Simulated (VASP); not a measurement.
Calculation: LDA (Ceperley-Alder, Perdew-Zunger), VASP's LDA PAW potentials (set 64) (plane waves; VASP 6.6.1).

The input files of a VASP run:

File KPOINTS:
```
Automatic mesh
0
Gamma
8 8 8
0 0 0
```

### POSCAR
```
InSb
1.0
  0.0000000000   2.9787765027   2.9787765027
  2.9787765027   0.0000000000   2.9787765027
  2.9787765027   2.9787765027   0.0000000000
In Sb
1 1
Cartesian
  0.0000000000   2.9787765027   2.9787765027
  1.4893882514   1.4893882514   1.4893882514
```

**INCAR**
```
# general
SYSTEM  = InSb
PREC    = Accurate
ENCUT   = 500
LREAL   = .FALSE.
LASPH   = .TRUE.

# electronic loop
EDIFF   = 1E-6
NELM    = 100
ALGO    = Normal
LMAXMIX = 4

# smearing
ISMEAR  = 0
SIGMA   = 0.05

# ions
IBRION  = 2
NSW     = 40
ISIF    = 3
EDIFFG  = -0.02
PSTRESS = 200

# output
LWAVE   = .FALSE.
LCHARG  = .FALSE.
```

POTCAR, in this order: In_d Sb (LDA.64 set). Program: vasp_std.

Output of the run:

### OSZICAR
```
       N       E                     dE             d eps       ncg     rms          rms(c)
DAV:   1     0.117888624003E+03    0.11789E+03   -0.82061E+03   754   0.144E+03
DAV:   2    -0.239991709316E+00   -0.11813E+03   -0.11553E+03   819   0.326E+02
DAV:   3    -0.754380009222E+01   -0.73038E+01   -0.72695E+01   949   0.876E+01
DAV:   4    -0.774730365991E+01   -0.20350E+00   -0.20337E+00   944   0.168E+01
DAV:   5    -0.775614938701E+01   -0.88457E-02   -0.88454E-02  1078   0.288E+00    0.653E+00
DAV:   6    -0.756080588739E+01    0.19534E+00   -0.21981E-01   998   0.994E+00    0.362E+00
DAV:   7    -0.750318803224E+01    0.57618E-01   -0.13948E-01   943   0.451E+00    0.779E-01
DAV:   8    -0.750138398406E+01    0.18040E-02   -0.11812E-02  1079   0.165E+00    0.591E-01
DAV:   9    -0.750136510031E+01    0.18884E-04   -0.68357E-04   832   0.229E-01    0.150E-01
DAV:  10    -0.750136089070E+01    0.42096E-05   -0.41360E-05  1158   0.780E-02    0.550E-02
DAV:  11    -0.750136233530E+01   -0.14446E-05   -0.10493E-05   884   0.528E-02    0.182E-02
DAV:  12    -0.750136223074E+01    0.10456E-06   -0.46421E-07   452   0.143E-02
   1 F= -.90258956E+00 E0= -.90258956E+00  d E =-.902590E+00
       N       E                     dE             d eps       ncg     rms          rms(c)
DAV:   1    -0.748321717187E+01    0.18145E-01   -0.36081E-02   949   0.433E+00    0.257E-01
DAV:   2    -0.748192680548E+01    0.12904E-02   -0.28783E-03   929   0.143E+00    0.846E-02
DAV:   3    -0.748172698618E+01    0.19982E-03   -0.55585E-04  1014   0.563E-01    0.552E-02
DAV:   4    -0.748172195009E+01    0.50361E-05   -0.24423E-05   784   0.512E-02    0.380E-02
DAV:   5    -0.748171651853E+01    0.54316E-05   -0.47491E-06   919   0.231E-02    0.151E-02
DAV:   6    -0.748171611307E+01    0.40546E-06   -0.50484E-07   382   0.910E-03
   2 F= -.90250434E+00 E0= -.90250434E+00  d E =0.852201E-04
       N       E                     dE             d eps       ncg     rms          rms(c)
DAV:   1    -0.749624840240E+01   -0.14532E-01   -0.17706E-02   944   0.304E+00    0.178E-01
DAV:   2    -0.749562101434E+01    0.62739E-03   -0.13936E-03   929   0.986E-01    0.595E-02
DAV:   3    -0.749552207300E+01    0.98941E-04   -0.27673E-04  1014   0.396E-01    0.382E-02
DAV:   4    -0.749551964536E+01    0.24276E-05   -0.12021E-05   789   0.362E-02    0.263E-02
DAV:   5    -0.749551693429E+01    0.27111E-05   -0.22835E-06   788   0.158E-02    0.105E-02
DAV:   6    -0.749551672186E+01    0.21243E-06   -0.26929E-07   377   0.650E-03
   3 F= -.90260373E+00 E0= -.90260373E+00  d E =-.141670E-04
```

OUTCAR:
```
------------------------ aborting loop because EDIFF is reached ----------------------------------------
  FORCE on cell =-STRESS in cart. coord.  units (eV):
  Direction    XX          YY          ZZ          XY          YZ          ZX
  --------------------------------------------------------------------------------------
  Total        6.5935927      6.5935927      6.5935927      0.0000000      0.0000000     -0.0000000
  in kB      200.0206178    200.0206178    200.0206178      0.0000000      0.0000000     -0.0000000
  external PRESSURE =       0.0206178 kB  Pullay stress =     200.0000000 kB
  volume of cell :       52.82
      direct lattice vectors                 reciprocal lattice vectors
     0.000000000  2.977894529  2.977894529    -0.167903865  0.167903865  0.167903865
     2.977894529  0.000000000  2.977894529     0.167903865 -0.167903865  0.167903865
     2.977894529  2.977894529  0.000000000     0.167903865  0.167903865 -0.167903865
  FREE ENERGIE OF THE ION-ELECTRON SYSTEM (eV)
  ---------------------------------------------------
  free  energy   TOTEN  =        -7.4955167219 eV

  energy  without entropy=       -7.4955167219  energy(sigma->0) =       -7.49551672
  enthalpy is  TOTEN    =        -0.9026037276 eV   P V=        6.5929129942

 reached required accuracy - stopping structural energy minimisation
```
(Selected blocks of OUTCAR.)

CONTCAR:
```
InSb
   1.00000000000000
     0.0000000000000000    2.9778945288982541    2.9778945288982541
     2.9778945288982541    0.0000000000000000    2.9778945288982541
     2.9778945288982541    2.9778945288982541    0.0000000000000000
  In              Sb
     1     1
Direct
     0.0000000000000000    0.0000000000000000    0.0000000000000000
     0.2500000000000000    0.2500000000000000    0.2500000000000000
```

The compound is InSb in the zinc blende structure. This run relaxes it under an external pressure of 20 GPa, where this structure is hypothetical: real InSb turns into denser, metallic phases at much lower pressure. Symmetry was kept, so distortions that lower it aren't found.
